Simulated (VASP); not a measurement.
# P3Pb (P1) in VASP: density of states with PBE

Aim: the density of states of P3Pb with PBE.

Everything below comes from runs of VASP 6.6.1. Logs are shortened: lines on timing, memory, paths and dates and some standing lists are left out, and cuts for length are marked.

**1. The structure**

The typed cell holds 8 atoms: a = 5.750 Å, b = 5.461 Å, c = 5.620 Å, α = 91.92°, β = 88.00°, γ = 89.96°.

The cell was built by a generator and needn't be a form met in nature.

**2. Density of states, PBE**

POSCAR

```
P3Pb
1.0
    4.0678020000      2.2669950000      3.3723150000
   -3.8544160000      2.3057120000      3.1058470000
    0.1402240000     -4.5852790000      3.2472850000
Pb P
2 6
Direct
    0.2764410000      0.2780290000      0.2735470000
    0.7203430000      0.7245300000      0.7236260000
    0.7833070000      0.2387280000      0.7899450000
    0.7957890000      0.8027660000      0.2353370000
    0.2528820000      0.7982520000      0.7977370000
    0.2091030000      0.7576990000      0.2050190000
    0.7504400000      0.2041380000      0.2062140000
    0.2130660000      0.1957570000      0.7571320000
```

INCAR.step1

```
PREC     = Accurate       # precision mode
ENCUT    = 520            # plane-wave cutoff, eV
EDIFF    = 1E-6           # SCF threshold, eV
ISMEAR   = -1             # smearing method
SIGMA    = 0.0716         # smearing width, eV
LREAL    = F              # projectors in reciprocal space
LASPH    = T              # aspherical terms in the spheres
NELM     = 60             # most SCF steps
ALGO     = Fast           # electronic algorithm
ISIF     = 2              # what is computed and relaxed
LWAVE    = F              # write WAVECAR
LCHARG   = T              # write CHGCAR
GGA      = PE             # functional
NBANDS   = 39             # bands
```

KPOINTS.step1

```
Automatic mesh
0
Gamma
  3 4 3
```

INCAR.step2

```
PREC     = Accurate       # precision mode
ENCUT    = 520            # plane-wave cutoff, eV
EDIFF    = 1E-6           # SCF threshold, eV
ISMEAR   = -5             # smearing method
SIGMA    = 0.0716         # smearing width, eV
LREAL    = F              # projectors in reciprocal space
LASPH    = T              # aspherical terms in the spheres
NELM     = 60             # most SCF steps
ALGO     = Fast           # electronic algorithm
ISIF     = 2              # what is computed and relaxed
LWAVE    = F              # write WAVECAR
LCHARG   = F              # write CHGCAR
GGA      = PE             # functional
LORBIT   = 11             # projections on sites
NEDOS    = 1001           # points of the DOS
ICHARG   = 11             # starting density
```

KPOINTS.step2

```
Automatic mesh
0
Gamma
  5 6 5
```

Potentials or basis: VASP PAW PBE potentials, release 64 (Pb_d, P).

Command:

```console
$ cat potpaw_PBE.64/Pb_d/POTCAR potpaw_PBE.64/P/POTCAR > POTCAR
$ cp INCAR.step1 INCAR
$ cp KPOINTS.step1 KPOINTS
$ mpirun -np 1 vasp_std > vasp.out
$ cp INCAR.step2 INCAR
$ cp KPOINTS.step2 KPOINTS
$ mpirun -np 1 vasp_std > vasp.out
```

OUTCAR:

```text
PREC = Accurate
   ENCUT = 520
   EDIFF = 1E-6
   ISMEAR = -5
   LREAL = F
   LASPH = T
   NELM = 60
   ISIF = 2
   GGA = PE
   LORBIT = 11
   ICHARG = 11

 ion  position               nearest neighbor table
   1  0.276  0.278  0.274-   6 2.69   7 2.77   8 2.78   6 2.88   8 2.96   7 3.09
   2  0.720  0.725  0.724-   3 2.72   5 2.73   4 2.81   3 2.85   4 2.94   5 3.13
   3  0.783  0.239  0.790-   7 2.35   8 2.48   2 2.72   2 2.85
   4  0.796  0.803  0.235-   7 2.22   6 2.39   2 2.81   2 2.94
   5  0.253  0.798  0.798-   8 2.20   6 2.31   2 2.73   2 3.13
   6  0.209  0.758  0.205-   5 2.31   4 2.39   1 2.69   1 2.88
   7  0.750  0.204  0.206-   4 2.22   3 2.35   1 2.77   1 3.09
   8  0.213  0.196  0.757-   5 2.20   3 2.48   1 2.78   1 2.96

  LATTYP: Found a triclinic cell.
 ALAT       =     7.8990607301
 B/A-ratio  =     0.7278937833
 C/A-ratio  =     0.6913085533
 COS(alpha) =     0.0006984983
 COS(beta)  =     0.0243234446
 COS(gamma) =     0.7030910533

  Lattice vectors:

 A1 = (  -3.9275780000,  -6.8522740000,  -0.1250300000)
 A2 = (  -4.0678020000,  -2.2669950000,  -3.3723150000)
 A3 = (   3.8544160000,  -2.3057120000,  -3.1058470000)

Analysis of symmetry for initial positions (statically):
=====================================================================
 Subroutine PRICEL returns:
 Original cell was already a primitive cell.

 Routine SETGRP: Setting up the symmetry group for a
 triclinic supercell.

 Subroutine GETGRP returns: Found  1 space group operations
 (whereof  1 operations were pure point group operations)
 out of a pool of  2 trial point group operations.

The static configuration has the point symmetry C_1 .

Analysis of symmetry for dynamics (positions and initial velocities):
=====================================================================
 Subroutine PRICEL returns:
 Original cell was already a primitive cell.

 Routine SETGRP: Setting up the symmetry group for a
 triclinic supercell.

 Subroutine GETGRP returns: Found  1 space group operations
 (whereof  1 operations were pure point group operations)
 out of a pool of  2 trial point group operations.

The dynamic configuration has the point symmetry C_1 .

 Subroutine INISYM returns: Found  1 space group operations
 (whereof  1 operations are pure point group operations),
 and found     1 'primitive' translations

----------------------------------------------------------------------------------------

                                     Primitive cell

  volume of cell :     176.2596

  direct lattice vectors                    reciprocal lattice vectors
     4.067802000  2.266995000  3.372315000     0.123275452  0.073481973  0.098435823
    -3.854416000  2.305712000  3.105847000    -0.129494149  0.072259523  0.107624757
     0.140224000 -4.585279000  3.247285000    -0.004167987 -0.145423449  0.102786595

  length of vectors
     5.749677200  5.460688246  5.620436473     0.174028873  0.183230079  0.178130389

  position of ions in fractional coordinates (direct lattice)
     0.276441000  0.278029000  0.273547000
     0.720343000  0.724530000  0.723626000
     0.783307000  0.238728000  0.789945000
     0.795789000  0.802766000  0.235337000
     0.252882000  0.798252000  0.797737000
     0.209103000  0.757699000  0.205019000
     0.750440000  0.204138000  0.206214000
     0.213066000  0.195757000  0.757132000

  ion indices of the primitive-cell ions
   primitive index   ion index
                 1           1
                 2           2
                 3           3
                 4           4
                 5           5
                 6           6
                 7           7
                 8           8

----------------------------------------------------------------------------------------

 KPOINTS: Automatic mesh

Automatic generation of k-mesh.
 Grid dimensions read from file:
 generate k-points for:    5    6    5

 Generating k-lattice:

  Cartesian coordinates                     Fractional coordinates (reciprocal lattice)
     0.024655090  0.014696395  0.019687165     0.200000000  0.000000000  0.000000000
    -0.021582358  0.012043254  0.017937460     0.000000000  0.166666667  0.000000000
    -0.000833597 -0.029084690  0.020557319     0.000000000  0.000000000  0.200000000

  Length of vectors
     0.034805775  0.030538346  0.035626078

  Shift w.r.t. Gamma in fractional coordinates (k-lattice)
     0.000000000  0.000000000  0.000000000

 TETIRR: Found    448 inequivalent tetrahedra from      900

 Subroutine IBZKPT returns following result:
 ===========================================

 Found     76 irreducible k-points:

 Following reciprocal coordinates:
            Coordinates               Weight
  0.000000  0.000000  0.000000      1.000000
  0.200000  0.000000  0.000000      2.000000
  0.400000  0.000000  0.000000      2.000000
 -0.000000  0.166667  0.000000      2.000000
  0.200000  0.166667  0.000000      2.000000
  0.400000  0.166667  0.000000      2.000000
[... 16 lines left out ...]
  0.200000  0.166667  0.200000      2.000000
  0.400000  0.166667  0.200000      2.000000
 [... further k-points ...]
   k-points           NKPTS =     76   k-points in BZ     NKDIM =     76   number of bands    NBANDS=     34
   number of dos      NEDOS =   1001   number of ions     NIONS =      8
   total plane-waves  NPLWV =  84672
   dimension x,y,z NGX =    48 NGY =   42 NGZ =   42
   dimension x,y,z NGXF=    96 NGYF=   84 NGZF=   84
   ions per type =               2   6
   NGX,Y,Z   is equivalent  to a cutoff of  13.88, 12.79, 12.42 a.u.
   NGXF,Y,Z  is equivalent  to a cutoff of  27.76, 25.57, 24.85 a.u.
 SYSTEM =  unknown system
   PREC   = accura    normal or accurate (medium, high low for compatibility)
   ISTART =      0    job   : 0-new  1-cont  2-samecut
   ICHARG =     11    charge: 1-file 2-atom 10-const
   ISPIN  =      1    spin polarized calculation?
   LNONCOLLINEAR =      F non collinear calculations
   LSORBIT =      F    spin-orbit coupling
   LASPH  =      T    aspherical Exc in radial PAW
   ENCUT  =  520.0 eV  38.22 Ry    6.18 a.u.  10.69 10.15 10.45*2*pi/ulx,y,z
   NELM   =     60;   NELMIN=  2; NELMDL=  0     # of ELM steps
   EDIFF  = 0.1E-05   stopping-criterion for ELM
   LREAL  =      F    real-space projection
   EDIFFG = 0.1E-04   stopping-criterion for IOM
   NSW    =      0    number of steps for IOM
   IBRION =     -1    ionic relax: 0-MD 1-quasi-New 2-CG
   NFREE  =      0    steps in history (QN), initial steepest desc. (CG)
   ISIF   =      2    stress and relaxation
   ISYM   =      2    0-nonsym 1-usesym 2-fastsym
   POTIM  = 0.5000    time-step for ionic-motion
   TEBEG  =    0.0;   TEEND  =   0.0 temperature during run
   PSTRESS=    0.0 pullay stress
   NELECT =      58.0000    total number of electrons
   NUPDOWN=      -1.0000    fix difference up-down
   EMIN   =  10.00;   EMAX   =-10.00  energy-range for DOS
   EFERMI =   0.00;   METHOD = LEGACY
   ISMEAR =    -5;   SIGMA  =   0.07  broadening in eV -4-tet -1-fermi 0-gaus
   EFERMI_NEDOS =   21; number of points for ismear=-14 and -15
   IALGO  =     68    algorithm
   IMIX   =      4    mixing-type and parameters
     AMIX     =   0.40;   BMIX     =  1.00
     AMIX_MAG =   1.60;   BMIX_MAG =  1.00
  volume/ion in A,a.u.               =      22.03       148.68
  Fermi-wavevector in a.u.,A,eV,Ry     =   1.130229  2.135824 17.380333  1.277418
  Thomas-Fermi vector in A             =   2.266925
   LORBIT       =     11    0 simple, 1 ext, 2 COOP (PROOUT), +10 PAW based schemes
   GGA     = PE    functional components
   LHFCALC =     F    Hartree Fock is set to
   AEXX    =    0.0000 exact exchange contribution
   IVDW    =     0    specifies the selected vdW correction
   LEPSILON=     F    determine dielectric tensor
   LRPA    =     F    only Hartree local field effects (RPA)
 non-spin polarized calculation
 RMM-DIIS sequential band-by-band and
 Fermi weights with tetrahedron method with Bloechl corrections
  energy-cutoff  :      520.00
  volume of cell :      176.26
 maximum number of plane-waves:      4771
 NGX is ok and might be reduce to    48

 number of electron      58.0000004 magnetization

 Free energy of the ion-electron system (eV)
  ---------------------------------------------------
  ext. energy  EPLUGINS =         0.00000000
  ---------------------------------------------------
  free energy    TOTEN  =       -38.23461847 eV

  energy without entropy =      -38.23461847  energy(sigma->0) =      -38.23461847

 E-fermi :   6.3965     XC(G=0):  -9.9271

 val. band max:        6.6183809434   @ k =  -0.4000  -0.1667   0.4000
 cond. band min:       6.2093765141   @ k =   0.4000   0.3333   0.4000
 fundamental gap:     -0.4090044293
 Fermi energy:         6.3964662777

 k-point     1 :       0.0000    0.0000    0.0000
  band No.  band energies     occupation
      1     -10.5285      2.00000
      2     -10.4974      2.00000
      3     -10.4825      2.00000
      4     -10.4489      2.00000
      5     -10.4281      2.00000
      6     -10.3961      2.00000
[... 26 lines left out ...]
     33       8.4494      0.00000
     34       8.9052      0.00000
[... 820 lines left out ...]
      4     -10.4430      2.00000
      5     -10.4321      2.00000
      6     -10.4017      2.00000
[... 26 lines left out ...]
     33       8.7494      0.00000
     34       9.2719      0.00000

 [... further k-points ...]

------------------------ aborting loop because EDIFF is reached ----------------------------------------

  FORCE on cell =-STRESS in cart. coord.  units (eV):
  Direction    XX          YY          ZZ          XY          YZ          ZX
  --------------------------------------------------------------------------------------
  -------------------------------------------------------------------------------------
  Total       -1.8345694     -2.2278616      2.9778684     -1.7459240      1.1729198     -5.1151840
  in kB      -16.6760041    -20.2509811     27.0684485    -15.8702289     10.6616932    -46.4963773
  external PRESSURE =      -3.2861789 kB  Pullay stress =       0.0000000 kB

 VOLUME and BASIS-vectors are now :
 -----------------------------------------------------------------------------
  energy-cutoff  :      520.00
  volume of cell :      176.26
      direct lattice vectors                 reciprocal lattice vectors
     4.067802000  2.266995000  3.372315000     0.123275452  0.073481973  0.098435823
    -3.854416000  2.305712000  3.105847000    -0.129494149  0.072259523  0.107624757
     0.140224000 -4.585279000  3.247285000    -0.004167987 -0.145423449  0.102786595

 POSITION                                       TOTAL-FORCE (eV/Angst)
 -----------------------------------------------------------------------------------
      0.09123      0.01346      2.68405         0.205751     -0.219457     -0.576381
      0.23904     -0.01446      7.02932         0.079402      0.260979      0.468239
      2.37695     -1.29593      5.94819         1.400511     -0.627284      0.864024
      0.17592      2.57591      5.94113         0.585310      0.568574      0.257762
     -1.93626     -1.24403      5.92253        -0.438121     -0.683369     -0.337062
     -2.04115      1.28100      3.72421        -1.512638      0.642754     -0.420434
      2.29472      1.22638      3.83438         0.420170      0.866842     -0.040699
      0.21835     -2.53728      3.78514        -0.740385     -0.809037     -0.215449
 -----------------------------------------------------------------------------------
    total drift:                               -0.000241      0.002420     -0.004296

  FREE ENERGIE OF THE ION-ELECTRON SYSTEM (eV)
  ---------------------------------------------------
  free  energy   TOTEN  =       -38.2346184666 eV

  energy  without entropy=      -38.2346184666  energy(sigma->0) =      -38.23461847

 total charge

# of ion       s       p       d       tot
------------------------------------------
    1        1.364   0.755   9.849  11.969
    2        1.365   0.760   9.850  11.974
    3        1.101   1.322   0.000   2.422
    4        1.084   1.343   0.000   2.427
    5        1.076   1.363   0.000   2.439
    6        1.094   1.341   0.000   2.434
    7        1.081   1.344   0.000   2.425
    8        1.088   1.334   0.000   2.422
--------------------------------------------------
tot          9.252   9.562  19.699  38.512
```

Wall time 4.8 min (1 thread of Intel Xeon 6975P-C (Granite Rapids), shared host); peak memory 0.49 GiB.

Results:

```yaml
Valence_electrons_inside_the_program's_atomic_spheres: Pb 11.97; P 2.42, 2.43, 2.44
```

States per cell in windows of 0.5 eV (zero at the Fermi level; states under -8 eV left out):
```
from (eV)  total  P3_p  P6_p  P8_p  P4_p  P7_p  P5_p
     -8.0   1.16  0.02  0.02  0.01  0.01  0.01  0.01
     -7.5   0.80  0.01  0.01  0.01  0.01  0.01  0.01
     -7.0   0.54  0.01  0.01  0.01  0.01  0.01  0.01
     -6.5   0.47  0.01  0.01  0.01  0.01  0.01  0.01
     -6.0   0.43  0.01  0.01  0.01  0.01  0.01  0.01
     -5.5   1.39  0.06  0.06  0.06  0.06  0.06  0.06
     -5.0   2.27  0.11  0.12  0.11  0.12  0.12  0.12
     -4.5   2.03  0.11  0.12  0.11  0.11  0.11  0.12
     -4.0   2.18  0.12  0.12  0.11  0.12  0.12  0.12
     -3.5   2.37  0.12  0.12  0.13  0.13  0.13  0.13
     -3.0   2.32  0.14  0.12  0.13  0.13  0.13  0.12
     -2.5   2.04  0.11  0.10  0.11  0.11  0.12  0.11
     -2.0   2.60  0.14  0.14  0.15  0.14  0.15  0.15
     -1.5   2.12  0.11  0.12  0.13  0.12  0.13  0.13
     -1.0   1.64  0.10  0.10  0.10  0.09  0.09  0.09
     -0.5   1.18  0.08  0.07  0.06  0.06  0.04  0.04
      0.0   1.22  0.07  0.07  0.05  0.05  0.05  0.05
      0.5   0.94  0.06  0.05  0.05  0.04  0.03  0.03
      1.0   1.51  0.09  0.07  0.07  0.06  0.06  0.05
      1.5   2.01  0.09  0.09  0.09  0.09  0.08  0.08
      2.0   2.51  0.11  0.10  0.11  0.10  0.09  0.10
      2.5   1.72  0.08  0.07  0.07  0.07  0.07  0.06
      3.0   0.05  0.00  0.00  0.00  0.00  0.00  0.00
      3.5   0.00  0.00  0.00  0.00  0.00  0.00  0.00
```

Caveat: the k mesh is coarse (spacing up to 0.37 Å⁻¹), so the values aren't converged; tetrahedron occupations give inexact forces and stress in metals. The run has no spin-orbit coupling, so splittings on Pb are missing.
